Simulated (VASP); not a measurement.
Calculation: PBE GGA, VASP's PBE PAW potentials (set 64) (plane waves; VASP 6.6.1).

The input files of a VASP run:

### KPOINTS
```
Regular mesh
0
Gamma
 6 6 3
```

### INCAR
```
SYSTEM  =  CdI2
PREC  =  Accurate; ENCUT  =  400; LREAL  =  .FALSE.
LASPH  =  .TRUE.
EDIFF  =  1E-6; NELM  =  100; ALGO  =  Normal
LMAXMIX  =  4
ISMEAR  =  0; SIGMA  =  0.05
GGA  =  PE
ISIF  =  2
LWAVE  =  .FALSE.; LCHARG  =  .FALSE.
```

**POSCAR**
```
CdI2
1
    2.1298990000    -3.6124530000     0.0000000000
    2.1298990000     3.6124530000     0.0000000000
    0.0000000000     0.0000000000     6.7136850000
Cd I
1 2
Direct
  0.0000000000   0.0000000000   0.0000000000
  0.3333330000   0.6666670000   0.2490000000
  0.6727750000   0.3394410000   0.7510000000
```

POTCAR, in this order: Cd I (PBE.64 set). Program: vasp_std.

What VASP printed:

OUTCAR:
```
 ion  position               nearest neighbor table
   1  0.000  0.000  0.000-   2 2.93   3 2.93   3 2.94   2 2.96   2 2.96   3 2.98
   2  0.333  0.667  0.249-   1 2.93   1 2.96   1 2.96
   3  0.673  0.339  0.751-   1 2.93   1 2.94   1 2.98
  LATTYP: Found a base centered orthorhombic cell.
 ALAT       =     4.2597980000
 B/A-ratio  =     1.6960677478
 C/A-ratio  =     1.5760571276
 Subroutine PRICEL returns:
 Original cell was already a primitive cell.
 Subroutine GETGRP returns: Found  1 space group operations
The static configuration has the point symmetry C_1 .
The dynamic configuration has the point symmetry C_1 .
 Subroutine INISYM returns: Found  1 space group operations
 Subroutine IBZKPT returns following result:
 Found     56 irreducible k-points:

 Following reciprocal coordinates:
            Coordinates               Weight
  0.000000  0.000000  0.000000      1.000000
  0.166667 -0.000000  0.000000      2.000000
 -0.000000  0.166667  0.000000      2.000000
  0.333333 -0.000000  0.000000      2.000000
 -0.000000  0.333333  0.000000      2.000000
  0.500000 -0.000000  0.000000      1.000000
 -0.000000  0.500000  0.000000      1.000000
  0.166667  0.166667  0.000000      2.000000
  0.333333  0.166667  0.000000      2.000000
  0.166667  0.333333  0.000000      2.000000
  0.500000  0.166667  0.000000      2.000000
  0.166667  0.500000  0.000000      2.000000
 -0.333333  0.166667  0.000000      2.000000
  0.166667 -0.333333  0.000000      2.000000
 -0.166667  0.166667  0.000000      2.000000
  0.333333  0.333333  0.000000      2.000000
  0.500000  0.333333  0.000000      2.000000
  0.333333  0.500000  0.000000      2.000000
 -0.333333  0.333333  0.000000      2.000000
  0.500000  0.500000  0.000000      1.000000
  0.000000  0.000000  0.333333      2.000000
  0.166667 -0.000000  0.333333      2.000000
 -0.166667  0.000000  0.333333      2.000000
 -0.000000  0.166667 -0.333333      2.000000
  0.000000 -0.166667 -0.333333      2.000000
  0.333333 -0.000000  0.333333      2.000000
 -0.333333  0.000000  0.333333      2.000000
 -0.000000  0.333333 -0.333333      2.000000
  0.000000 -0.333333 -0.333333      2.000000
  0.500000 -0.000000  0.333333      2.000000
 -0.000000  0.500000 -0.333333      2.000000
  0.166667  0.166667  0.333333      2.000000
 -0.166667 -0.166667  0.333333      2.000000
  0.333333  0.166667  0.333333      2.000000
 -0.333333 -0.166667  0.333333      2.000000
  0.166667  0.333333 -0.333333      2.000000
 -0.166667 -0.333333 -0.333333      2.000000
  0.500000  0.166667  0.333333      2.000000
  0.500000 -0.166667  0.333333      2.000000
  0.166667  0.500000 -0.333333      2.000000
   k-points           NKPTS =     56   k-points in BZ     NKDIM =     56   number of bands    NBANDS=     17
   number of dos      NEDOS =    301   number of ions     NIONS =      3
   total plane-waves  NPLWV =  37632
   dimension x,y,z NGX =    28 NGY =   28 NGZ =   48
   dimension x,y,z NGXF=    56 NGYF=   56 NGZF=   96
   ions per type =               1   2
   PREC   = accura    normal or accurate (medium, high low for compatibility)
   ISTART =      0    job   : 0-new  1-cont  2-samecut
   ICHARG =      2    charge: 1-file 2-atom 10-const
   ISPIN  =      1    spin polarized calculation?
   LNONCOLLINEAR =      F non collinear calculations
   LSORBIT =      F    spin-orbit coupling
   INIWAV =      1    electr: 0-lowe 1-rand  2-diag
   ENCUT  =  400.0 eV  29.40 Ry    5.42 a.u.   6.84  6.84 10.95*2*pi/ulx,y,z
   NELM   =    100;   NELMIN=  2; NELMDL= -5     # of ELM steps
   EDIFF  = 0.1E-05   stopping-criterion for ELM
...
```

### OSZICAR
```
       N       E                     dE             d eps       ncg     rms          rms(c)
DAV:   1     0.144481559846E+03    0.14448E+03   -0.10305E+04  1912   0.106E+03
DAV:   2     0.162538502618E+01   -0.14286E+03   -0.14015E+03  2373   0.260E+02
DAV:   3    -0.562790562035E+01   -0.72533E+01   -0.72439E+01  2233   0.611E+01
DAV:   4    -0.573285632398E+01   -0.10495E+00   -0.10494E+00  3000   0.664E+00
DAV:   5    -0.573317328425E+01   -0.31696E-03   -0.31696E-03  2478   0.373E-01    0.743E+00
DAV:   6    -0.543896403741E+01    0.29421E+00   -0.66604E-01  2012   0.903E+00    0.599E+00
DAV:   7    -0.541650456074E+01    0.22459E-01   -0.27051E-01  2253   0.351E+00    0.203E+00
DAV:   8    -0.541500407855E+01    0.15005E-02   -0.38728E-02  2067   0.239E+00    0.501E-01
DAV:   9    -0.541483908102E+01    0.16500E-03   -0.32033E-03  2354   0.655E-01    0.175E-01
DAV:  10    -0.541488296740E+01   -0.43886E-04   -0.31569E-04  2221   0.182E-01    0.376E-02
DAV:  11    -0.541488933541E+01   -0.63680E-05   -0.19444E-05  2475   0.392E-02    0.156E-02
DAV:  12    -0.541489150640E+01   -0.21710E-05   -0.24473E-06  2032   0.144E-02    0.621E-03
DAV:  13    -0.541489189285E+01   -0.38645E-06   -0.92782E-07  1640   0.749E-03
   1 F= -.54148919E+01 E0= -.54148919E+01  d E =-.623772E-11
```

File OUTCAR:
```
------------------------ aborting loop because EDIFF is reached ----------------------------------------
  FORCE on cell =-STRESS in cart. coord.  units (eV):
  Direction    XX          YY          ZZ          XY          YZ          ZX
  --------------------------------------------------------------------------------------
  Total        1.8414884      2.2295921      2.2403728      0.0148062     -0.0530369      0.0619395
  in kB       28.5579750     34.5767222     34.7439113      0.2296156     -0.8225008      0.9605641
  external PRESSURE =      32.6262029 kB  Pullay stress =       0.0000000 kB
  volume of cell :      103.31
      direct lattice vectors                 reciprocal lattice vectors
     2.129899000 -3.612453000  0.000000000     0.234752916 -0.138410105  0.000000000
     2.129899000  3.612453000  0.000000000     0.234752916  0.138410105  0.000000000
     0.000000000  0.000000000  6.713685000     0.000000000  0.000000000  0.148949496
  FREE ENERGIE OF THE ION-ELECTRON SYSTEM (eV)
  ---------------------------------------------------
  free  energy   TOTEN  =        -5.4148918929 eV

  energy  without entropy=       -5.4148918928  energy(sigma->0) =       -5.41489189
```
(Selected blocks of OUTCAR.)

The compound is CdI2 in the 1T layered structure. The cell was not relaxed at this level, atoms are displaced from their ideal sites.
